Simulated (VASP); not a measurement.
A convergence study with VASP on KI (rock salt): one setting is varied, all else stays as given below, so the limit is that of these other settings. The cell's lengths are 1 % over those of the tabulated start and one atom is moved, so it is off equilibrium.

```xyz
2
Lattice="0.0000 3.5703 3.5703 3.5703 0.0000 3.5703 3.5703 3.5703 0.0000" Properties=species:S:1:pos:R:3 pbc="T T T"
K      0.0000     0.0000     0.0000
I      3.6310     3.5703     3.5703
```

Calculation: PBE GGA, VASP's PBE PAW potentials (set 64) (plane waves; VASP). The tightest run used: 1000 eV cut-off, 7×7×7 Γ-centred mesh, Gaussian smearing of 0.050 eV, potentials K_sv I.

Unless said otherwise, spin-orbit coupling is left out, though it shifts the bands of the heavy elements here. Gaps are read on the run's mesh, which can miss a band edge.

Q: The settings run are ENCUT = 150; ENCUT = 200; ENCUT = 250; ENCUT = 300; ENCUT = 350; ENCUT = 400; ENCUT = 450; ENCUT = 500; ENCUT = 550; ENCUT = 600; ENCUT = 650; ENCUT = 700; ENCUT = 750; ENCUT = 800; ENCUT = 850; ENCUT = 1000. From which on does the energy per atom stay within 0.005 eV/atom of the tightest run?

A: From ENCUT = 250 on: it is off by 0.0001 there and by no more than 0.005 in any finer run, while ENCUT = 200 is off by 0.0068.
| setting | E (eV/atom) | pressure (GPa) | gap on the mesh (eV) | plane waves | difference judged (eV/atom) |
|---|---|---|---|---|---|
| ENCUT = 150 | -2.7475 | -10.56 | 4.025 | 388 | 0.0337 |
| ENCUT = 200 | -2.7880 | -0.39 | 3.929 | 598 | 0.0068 |
| ENCUT = 250 | -2.7811 | 0.16 | 3.892 | 869 | 0.0001 |
| ENCUT = 300 | -2.7808 | 0.12 | 3.893 | 1086 | 0.0004 |
| ENCUT = 350 | -2.7809 | 0.18 | 3.892 | 1365 | 0.0003 |
| ENCUT = 400 | -2.7810 | 0.23 | 3.892 | 1673 | 0.0002 |
| ENCUT = 450 | -2.7810 | 0.23 | 3.891 | 1992 | 0.0002 |
| ENCUT = 500 | -2.7810 | 0.23 | 3.891 | 2320 | 0.0002 |
| ENCUT = 550 | -2.7811 | 0.23 | 3.892 | 2698 | 0.0001 |
| ENCUT = 600 | -2.7812 | 0.23 | 3.892 | 3071 | 0.0001 |
| ENCUT = 650 | -2.7812 | 0.24 | 3.892 | 3479 | 0.0000 |
| ENCUT = 700 | -2.7812 | 0.24 | 3.892 | 3845 | 0.0000 |
| ENCUT = 750 | -2.7812 | 0.24 | 3.892 | 4279 | 0.0000 |
| ENCUT = 800 | -2.7812 | 0.24 | 3.892 | 4707 | 0.0000 |
| ENCUT = 850 | -2.7812 | 0.24 | 3.892 | 5139 | 0.0000 |
| ENCUT = 1000 | -2.7812 | 0.24 | 3.892 | 6557 | 0.0000 |

Left out are rungs that failed or repeat a setting and relaxations that didn't move; long series are thinned to 24 rows.

The compound is KI in the rock salt structure. The cell was not relaxed at this level, it is distorted from the ideal structure.
